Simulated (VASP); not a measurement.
Computed with PBE GGA, VASP's PBE PAW potentials (set 64) (plane waves; VASP).

VASP input:

INCAR:
```
! general
SYSTEM   =  Y(100) slab
PREC     =  Normal
ENCUT    =  400   ! plane-wave cut-off (eV)
LREAL    =  .FALSE.   ! projection in real space or not
LASPH    =  .TRUE.

! electronic loop
EDIFF    =  1E-6
NELM     =  100   ! most electronic steps
NELMIN   =  4
ALGO     =  Normal   ! blocked Davidson
LMAXMIX  =  4   ! l cut-off of mixed one-centre charges

! smearing
ISMEAR   =  1
SIGMA    =  0.1

! functional
GGA      =  PE   ! PBE

! output
LWAVE    =  .FALSE.
LCHARG   =  .FALSE.
LORBIT   =  11   ! lm-projected
LVHAR    =  .TRUE.

! other
LDIPOL   =  .TRUE.
IDIPOL   =  3
DIPOL    =  0.5 0.5 0.5
```

### KPOINTS
```
Automatic mesh
0
Gamma
8 5 1
0 0 0
```

File POSCAR:
```
Y(100) slab
1
    3.6569275299     0.0000000000     0.0000000000
    0.0000000000     5.6438163100     0.0000000000
    0.0000000000     0.0000000000    30.8634303859
Y
10
Direct
  0.5000000000   0.5000000000   0.3157888314
  0.0000000000   0.0000000000   0.2792504927
  0.0000000000   0.5000000000   0.4144397519
  0.5000000000   0.0000000000   0.3772922382
  0.5000000000   0.5000000000   0.5178726254
  0.0000000000   0.0000000000   0.4821273746
  0.0000000000   0.5000000000   0.6227077618
  0.5000000000   0.0000000000   0.5855602481
  0.5000000000   0.5000000000   0.7207495073
  0.0000000000   0.0000000000   0.6842111686
```

POTCAR, in this order: Y_sv (PBE.64 set). Program: vasp_std. Read from the step before: WAVECAR.

What VASP printed:

### OSZICAR
```
       N       E                     dE             d eps       ncg     rms          rms(c)
DAV:   1    -0.617910166676E+02   -0.61791E+02   -0.43665E-03  2638   0.117E-01    0.550E-01
DAV:   2    -0.618335268958E+02   -0.42510E-01   -0.22767E-01  2630   0.868E-01    0.368E+00
DAV:   3    -0.617896306805E+02    0.43896E-01   -0.16234E-01  2792   0.779E-01    0.141E-01
DAV:   4    -0.617899011894E+02   -0.27051E-03   -0.33701E-03  2608   0.867E-02    0.332E-02
DAV:   5    -0.617899217532E+02   -0.20564E-04   -0.16285E-04  2472   0.220E-02    0.610E-02
DAV:   6    -0.617899208088E+02    0.94433E-06   -0.13021E-05  2056   0.611E-03    0.504E-02
DAV:   7    -0.617899165028E+02    0.43060E-05   -0.67826E-06  1848   0.552E-03    0.261E-02
DAV:   8    -0.617899162025E+02    0.30034E-06   -0.77262E-07  1512   0.253E-03
   1 F= -.61789916E+02 E0= -.61792072E+02  d E =0.646704E-02
```

### OUTCAR
```
------------------------ aborting loop because EDIFF is reached ----------------------------------------
  FORCE on cell =-STRESS in cart. coord.  units (eV):
  Direction    XX          YY          ZZ          XY          YZ          ZX
  --------------------------------------------------------------------------------------
  Total       -0.9746493     -1.7504968     -0.6069657      0.0000000      0.0000000      0.0000000
  in kB       -2.4514640     -4.4028967     -1.5266565      0.0000000      0.0000000      0.0000000
  external PRESSURE =      -2.7936724 kB  Pullay stress =       0.0000000 kB
  volume of cell :      636.99
      direct lattice vectors                 reciprocal lattice vectors
     3.656927530  0.000000000  0.000000000     0.273453601  0.000000000  0.000000000
     0.000000000  5.643816310  0.000000000     0.000000000  0.177185072  0.000000000
     0.000000000  0.000000000 30.863430386     0.000000000  0.000000000  0.032400805
 POSITION                                       TOTAL-FORCE (eV/Angst)
 -----------------------------------------------------------------------------------
      1.82846      2.82191      9.74633         0.000000      0.000000      0.015534
      0.00000      0.00000      8.61863         0.000000      0.000000      0.019952
      0.00000      2.82191     12.79103         0.000000      0.000000     -0.002766
      1.82846      0.00000     11.64453         0.000000      0.000000      0.015505
      1.82846      2.82191     15.98333         0.000000      0.000000     -0.025921
      0.00000      0.00000     14.88010         0.000000      0.000000      0.025921
      0.00000      2.82191     19.21890         0.000000      0.000000     -0.015505
      1.82846      0.00000     18.07240         0.000000      0.000000      0.002766
      1.82846      2.82191     22.24480         0.000000      0.000000     -0.019952
      0.00000      0.00000     21.11710         0.000000      0.000000     -0.015534
 -----------------------------------------------------------------------------------
    total drift:                                0.000000      0.000000      0.000000
  FREE ENERGIE OF THE ION-ELECTRON SYSTEM (eV)
  ---------------------------------------------------
  free  energy   TOTEN  =       -61.7899162025 eV

  energy  without entropy=      -61.7963832440  energy(sigma->0) =      -61.79207188

 total charge

# of ion       s       p       d       f       tot
--------------------------------------------------
    1        2.289   6.190   0.926   0.007   9.412
    2        2.303   6.114   0.890   0.004   9.311
    3        2.278   6.233   0.919   0.007   9.437
    4        2.280   6.237   0.934   0.007   9.459
    5        2.281   6.220   0.911   0.006   9.418
    6        2.281   6.220   0.911   0.006   9.418
    7        2.280   6.237   0.934   0.007   9.459
    8        2.278   6.233   0.919   0.007   9.437
    9        2.303   6.114   0.890   0.004   9.311
   10        2.289   6.190   0.926   0.007   9.412
--------------------------------------------------
tot         22.861  61.989   9.163   0.063  94.075
```
(Selected blocks of OUTCAR.)

The cell is a thin slab with vacuum, built from Y (hcp): (100) face.
